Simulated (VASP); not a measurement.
Level of theory: LDA (Ceperley-Alder, Perdew-Zunger), VASP's LDA PAW potentials (set 64) (plane waves; VASP).

A VASP calculation is set up with these files.

**INCAR**
```
NSW = 30
ISMEAR = 0
LREAL = .FALSE.
ENCUT = 620
LWAVE = .FALSE.
NELM = 100   # most electronic steps
EDIFFG = -0.01
LCHARG = .FALSE.
LATTICE_CONSTRAINTS = .FALSE. .FALSE. .TRUE.
SYSTEM = C
EDIFF = 1E-6
LASPH = .TRUE.
SIGMA = 0.05   # width (eV)
ISIF = 3
IBRION = 2   # conjugate gradients
ALGO = Normal   # blocked Davidson
PREC = Accurate
```

**KPOINTS**
```
Automatic mesh
0
Gamma
6 9 9
0 0 0
```

### POSCAR
```
C
1
    3.5708445435     0.0000000000     0.0000000000
    0.0000000000     2.5004460483     0.0000000000
    0.0000000000     0.0000000000     2.4904442641
C
4
Direct
  0.0000000000   0.0000000000   0.0000000000
  0.2500000000   0.0000000000   0.5000000000
  0.5000000000   0.5000000000   0.5000000000
  0.7500000000   0.5000000000   0.0000000000
```

POTCAR, in this order: C (LDA.64 set). Program: vasp_std.

Output of the run:

OUTCAR:
```
 ion  position               nearest neighbor table
   1  0.000  0.000  0.000-   2 1.53   2 1.53   4 1.54   4 1.54
   2  0.250  0.000  0.500-   1 1.53   1 1.53   3 1.54   3 1.54
   3  0.500  0.500  0.500-   4 1.53   4 1.53   2 1.54   2 1.54
   4  0.750  0.500  0.000-   3 1.53   3 1.53   1 1.54   1 1.54
  LATTYP: Found a simple orthorhombic cell.
 ALAT       =     2.4904442641
 B/A-ratio  =     1.0040160643
 C/A-ratio  =     1.4338182930
 Subroutine PRICEL returns following result:
  LATTYP: Found a body centered orthorhombic cell.
 ALAT       =     2.4904442641
 B/A-ratio  =     1.0040160643
 C/A-ratio  =     1.4338182930
 Subroutine GETGRP returns: Found  8 space group operations
The static configuration has the point symmetry C_2v.
 The point group associated with its full space group is D_2h.
The dynamic configuration has the point symmetry C_2v.
 Subroutine INISYM returns: Found  8 space group operations
 Subroutine IBZKPT returns following result:
 Found    100 irreducible k-points:

 Following reciprocal coordinates:
            Coordinates               Weight
  0.000000  0.000000  0.000000      1.000000
  0.166667  0.000000  0.000000      2.000000
  0.333333  0.000000  0.000000      2.000000
  0.500000  0.000000  0.000000      1.000000
  0.000000  0.111111  0.000000      2.000000
  0.166667  0.111111  0.000000      4.000000
  0.333333  0.111111  0.000000      4.000000
  0.500000  0.111111  0.000000      2.000000
  0.000000  0.222222  0.000000      2.000000
  0.166667  0.222222  0.000000      4.000000
  0.333333  0.222222  0.000000      4.000000
  0.500000  0.222222  0.000000      2.000000
  0.000000  0.333333  0.000000      2.000000
  0.166667  0.333333  0.000000      4.000000
  0.333333  0.333333  0.000000      4.000000
  0.500000  0.333333  0.000000      2.000000
  0.000000  0.444444  0.000000      2.000000
  0.166667  0.444444  0.000000      4.000000
  0.333333  0.444444  0.000000      4.000000
  0.500000  0.444444  0.000000      2.000000
  0.000000  0.000000  0.111111      2.000000
  0.166667  0.000000  0.111111      4.000000
  0.333333  0.000000  0.111111      4.000000
  0.500000  0.000000  0.111111      2.000000
  0.000000  0.111111  0.111111      4.000000
  0.166667  0.111111  0.111111      8.000000
  0.333333  0.111111  0.111111      8.000000
  0.500000  0.111111  0.111111      4.000000
  0.000000  0.222222  0.111111      4.000000
  0.166667  0.222222  0.111111      8.000000
  0.333333  0.222222  0.111111      8.000000
  0.500000  0.222222  0.111111      4.000000
  0.000000  0.333333  0.111111      4.000000
  0.166667  0.333333  0.111111      8.000000
  0.333333  0.333333  0.111111      8.000000
  0.500000  0.333333  0.111111      4.000000
  0.000000  0.444444  0.111111      4.000000
  0.166667  0.444444  0.111111      8.000000
  0.333333  0.444444  0.111111      8.000000
  0.500000  0.444444  0.111111      4.000000
   k-points           NKPTS =    100   k-points in BZ     NKDIM =    100   number of bands    NBANDS=     12
   number of dos      NEDOS =    301   number of ions     NIONS =      4
   total plane-waves  NPLWV =  12000
   dimension x,y,z NGX =    30 NGY =   20 NGZ =   20
   dimension x,y,z NGXF=    60 NGYF=   40 NGZF=   40
   ions per type =               4
   PREC   = accura    normal or accurate (medium, high low for compatibility)
   ISTART =      0    job   : 0-new  1-cont  2-samecut
   ICHARG =      2    charge: 1-file 2-atom 10-const
   ISPIN  =      1    spin polarized calculation?
   LNONCOLLINEAR =      F non collinear calculations
...
```

**OSZICAR**
```
       N       E                     dE             d eps       ncg     rms          rms(c)
DAV:   1     0.340618154800E+02    0.34062E+02   -0.99094E+03  2400   0.152E+03
DAV:   2    -0.396593470161E+02   -0.73721E+02   -0.68294E+02  3412   0.229E+02
DAV:   3    -0.421668093164E+02   -0.25075E+01   -0.24939E+01  3120   0.409E+01
DAV:   4    -0.421892052859E+02   -0.22396E-01   -0.22360E-01  2928   0.439E+00
DAV:   5    -0.421896178037E+02   -0.41252E-03   -0.41217E-03  3020   0.526E-01    0.821E+00
DAV:   6    -0.409372949600E+02    0.12523E+01   -0.87596E-01  2632   0.738E+00    0.477E+00
DAV:   7    -0.405009953882E+02    0.43630E+00   -0.98976E-01  2736   0.795E+00    0.104E+00
DAV:   8    -0.405002904868E+02    0.70490E-03   -0.17839E-02  2988   0.117E+00    0.444E-02
DAV:   9    -0.405002766373E+02    0.13850E-04   -0.22755E-04  2840   0.135E-01    0.241E-02
DAV:  10    -0.405002812143E+02   -0.45769E-05   -0.74613E-06  3008   0.243E-02    0.410E-03
DAV:  11    -0.405002807839E+02    0.43040E-06   -0.98278E-07  2000   0.841E-03
   1 F= -.40500281E+02 E0= -.40500281E+02  d E =-.405003E+02
       N       E                     dE             d eps       ncg     rms          rms(c)
DAV:   1    -0.405008248962E+02   -0.54368E-03   -0.58699E-02  2872   0.237E+00    0.151E-01
DAV:   2    -0.405004092881E+02    0.41561E-03   -0.16313E-03  2904   0.389E-01    0.947E-02
DAV:   3    -0.405001643119E+02    0.24498E-03   -0.49672E-04  2932   0.222E-01    0.901E-03
DAV:   4    -0.405001662490E+02   -0.19371E-05   -0.36981E-05  2856   0.544E-02    0.749E-03
DAV:   5    -0.405001656636E+02    0.58540E-06   -0.92955E-07  1768   0.970E-03
   2 F= -.40500166E+02 E0= -.40500166E+02  d E =0.115120E-03
       N       E                     dE             d eps       ncg     rms          rms(c)
DAV:   1    -0.405008026708E+02   -0.63642E-03   -0.17080E-02  2860   0.128E+00    0.818E-02
DAV:   2    -0.405006818273E+02    0.12084E-03   -0.47006E-04  2912   0.209E-01    0.511E-02
DAV:   3    -0.405006108832E+02    0.70944E-04   -0.14356E-04  2924   0.119E-01    0.486E-03
DAV:   4    -0.405006114370E+02   -0.55376E-06   -0.10630E-05  2792   0.293E-02    0.404E-03
DAV:   5    -0.405006112672E+02    0.16979E-06   -0.26810E-07  1568   0.520E-03
   3 F= -.40500611E+02 E0= -.40500611E+02  d E =-.330483E-03
       N       E                     dE             d eps       ncg     rms          rms(c)
DAV:   1    -0.405005798667E+02    0.31570E-04   -0.47073E-03  2588   0.660E-01    0.109E-02
DAV:   2    -0.405005830374E+02   -0.31707E-05   -0.45916E-05  3052   0.622E-02    0.722E-03
DAV:   3    -0.405005822550E+02    0.78241E-06   -0.16080E-06  2020   0.122E-02
   4 F= -.40500582E+02 E0= -.40500582E+02  d E =0.290121E-04
       N       E                     dE             d eps       ncg     rms          rms(c)
DAV:   1    -0.405006191240E+02   -0.36087E-04   -0.21335E-03  2588   0.444E-01    0.738E-03
DAV:   2    -0.405006205215E+02   -0.13975E-05   -0.20672E-05  3020   0.418E-02    0.485E-03
DAV:   3    -0.405006201629E+02    0.35869E-06   -0.73540E-07  1816   0.834E-03
   5 F= -.40500620E+02 E0= -.40500620E+02  d E =-.889570E-05
```

File OUTCAR:
```
------------------------ aborting loop because EDIFF is reached ----------------------------------------
  FORCE on cell =-STRESS in cart. coord.  units (eV):
  Direction    XX          YY          ZZ          XY          YZ          ZX
  --------------------------------------------------------------------------------------
  Total       -1.5911572     -0.3246699      0.0025518      0.0000000      0.0000000      0.0000000
  in kB     -114.4165915    -23.3462933      0.1834966      0.0000000      0.0000000      0.0000000
  external PRESSURE =     -45.8597961 kB  Pullay stress =       0.0000000 kB
  volume of cell :       22.28
      direct lattice vectors                 reciprocal lattice vectors
     3.570844543  0.000000000  0.000000000     0.280045795  0.000000000  0.000000000
     0.000000000  2.500446048  0.000000000     0.000000000  0.399928645  0.000000000
     0.000000000  0.000000000  2.495434789     0.000000000  0.000000000  0.400731770
 POSITION                                       TOTAL-FORCE (eV/Angst)
 -----------------------------------------------------------------------------------
      3.57075      0.00000      0.00000        -0.000082      0.000000      0.000000
      0.89281      0.00000      1.24772         0.000082      0.000000      0.000000
      1.78533      1.25022      1.24772        -0.000082     -0.000000      0.000000
      2.67823      1.25022      0.00000         0.000082     -0.000000      0.000000
 -----------------------------------------------------------------------------------
    total drift:                                0.000000      0.000000      0.000000
  FREE ENERGIE OF THE ION-ELECTRON SYSTEM (eV)
  ---------------------------------------------------
  free  energy   TOTEN  =       -40.5006201629 eV

  energy  without entropy=      -40.5006201629  energy(sigma->0) =      -40.50062016

 reached required accuracy - stopping structural energy minimisation
```
(Selected blocks of OUTCAR.)

File CONTCAR:
```
C
   1.00000000000000
     3.5708445434999998    0.0000000000000000    0.0000000000000000
     0.0000000000000000    2.5004460483000002    0.0000000000000000
     0.0000000000000000    0.0000000000000000    2.4954347891653730
  C
     4
Direct
     0.9999732043811914    0.0000000000000000    0.0000000000000000
     0.2500267956188086    0.0000000000000000    0.5000000000000000
     0.4999732043811915    0.5000000000000000    0.5000000000000000
     0.7500267956188087    0.5000000000000000    0.0000000000000000
```

The compound is C in the diamond structure. This cell is a film held at an in-plane strain of +1 % and +0 %. Symmetry was kept, so distortions that lower it aren't found.
